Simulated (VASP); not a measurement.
Data:

```
SrTe
1.0
    0.00000     3.33000     3.33000
    3.33000     0.00000     3.33000
    3.33000     3.33000     0.00000
Sr Te
1 1
Cartesian
  0.00000   0.00000   0.00000
  3.33000   3.33000   3.33000
```

Method: G0W0 on PBE orbitals, VASP's PBE PAW potentials (set 64) (plane waves; VASP). Numerical set-up: PREC = Normal, 500 eV cut-off, 6×6×6 Γ-centred mesh, Gaussian smearing of 0.010 eV, potentials Sr_sv_GW Te_GW.

The mesh is coarse and the basis finite, so the quasiparticle values are not converged.

NBANDS = 120, ENCUTGW = 180 eV, NOMEGA = 64. The PBE levels (eV) that the step starts from are:

```csv
state,KS energy,filling
"k1 (0.00, 0.00, 0.00), band 5",-6.42,2
"k1 (0.00, 0.00, 0.00), band 6",3.56,2
"k1 (0.00, 0.00, 0.00), band 7",3.56,2
"k1 (0.00, 0.00, 0.00), band 8",3.56,2
"k1 (0.00, 0.00, 0.00), band 9",6.42,0
"k1 (0.00, 0.00, 0.00), band 10",6.85,0
"k1 (0.00, 0.00, 0.00), band 11",6.85,0
"k1 (0.00, 0.00, 0.00), band 12",6.85,0
"k4 (0.50, 0.00, 0.00), band 5",-5.77,2
"k4 (0.50, 0.00, 0.00), band 6",0.72,2
"k4 (0.50, 0.00, 0.00), band 7",2.46,2
"k4 (0.50, 0.00, 0.00), band 8",2.46,2
"k4 (0.50, 0.00, 0.00), band 9",7.43,0
"k4 (0.50, 0.00, 0.00), band 10",8.74,0
"k4 (0.50, 0.00, 0.00), band 11",8.92,0
"k4 (0.50, 0.00, 0.00), band 12",8.92,0
"k13 (0.50, 0.50, 0.00), band 5",-5.96,2
"k13 (0.50, 0.50, 0.00), band 6",1.58,2
"k13 (0.50, 0.50, 0.00), band 7",2.82,2
"k13 (0.50, 0.50, 0.00), band 8",2.82,2
"k13 (0.50, 0.50, 0.00), band 9",5.26,0
"k13 (0.50, 0.50, 0.00), band 10",7.46,0
"k13 (0.50, 0.50, 0.00), band 11",8.41,0
"k13 (0.50, 0.50, 0.00), band 12",9.70,0
```

Q: Give the quasiparticle energies and renormalisation factors Z.

A: 
```csv
state,QP energy (eV),Z
"k1 (0.00, 0.00, 0.00), band 5",-7.17,0.70
"k1 (0.00, 0.00, 0.00), band 6",2.81,0.77
"k1 (0.00, 0.00, 0.00), band 7",2.81,0.77
"k1 (0.00, 0.00, 0.00), band 8",2.81,0.77
"k1 (0.00, 0.00, 0.00), band 9",6.84,0.79
"k1 (0.00, 0.00, 0.00), band 10",7.44,0.78
"k1 (0.00, 0.00, 0.00), band 11",7.44,0.78
"k1 (0.00, 0.00, 0.00), band 12",7.44,0.78
"k4 (0.50, 0.00, 0.00), band 5",-6.48,0.72
"k4 (0.50, 0.00, 0.00), band 6",-0.18,0.73
"k4 (0.50, 0.00, 0.00), band 7",1.69,0.75
"k4 (0.50, 0.00, 0.00), band 8",1.69,0.75
"k4 (0.50, 0.00, 0.00), band 9",7.66,0.78
"k4 (0.50, 0.00, 0.00), band 10",9.51,0.75
"k4 (0.50, 0.00, 0.00), band 11",9.84,0.75
"k4 (0.50, 0.00, 0.00), band 12",9.84,0.75
"k13 (0.50, 0.50, 0.00), band 5",-6.64,0.70
"k13 (0.50, 0.50, 0.00), band 6",0.66,0.74
"k13 (0.50, 0.50, 0.00), band 7",2.00,0.76
"k13 (0.50, 0.50, 0.00), band 8",2.00,0.76
"k13 (0.50, 0.50, 0.00), band 9",5.61,0.79
"k13 (0.50, 0.50, 0.00), band 10",7.88,0.79
"k13 (0.50, 0.50, 0.00), band 11",9.37,0.77
"k13 (0.50, 0.50, 0.00), band 12",10.85,0.75
```
On the mesh the gap opens from 1.71 to 2.80 eV.

The compound is SrTe in the rock salt structure. The cell was not relaxed at this level.
